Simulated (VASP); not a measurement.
Here is the system:

```yaml
crystal:
  lattice:
    - [0.00000, 2.93305, 2.93305]
    - [2.93305, 0.00000, 2.93305]
    - [2.93305, 2.93305, 0.00000]
  atoms:
    - { symbol: Hg, position: [0.00000, 0.00000, 0.00000] }
    - { symbol: S, position: [0.25000, 0.25000, 0.25000] }
```

These are PBE GGA with D4 dispersion, VASP's PBE PAW potentials (set 64) (plane waves; VASP) values and carry that method's errors. Numerical set-up: 520 eV cut-off, 11×11×11 Γ-centred mesh, first-order Methfessel-Paxton smearing of 0.10 eV, potentials Hg S.

Q: Give the stress tensor in GPa (positive for a compressed cell).

A: 
```
1.81  0.00  0.00
0.00  1.81  0.00
0.00  0.00  1.81
```
The pressure is its mean diagonal, 1.81 GPa.

The compound is HgS in the zinc blende structure, metacinnabar; cinnabar is the stable form. This cell is one point of a volume scan, at 0.97 of the reference volume.
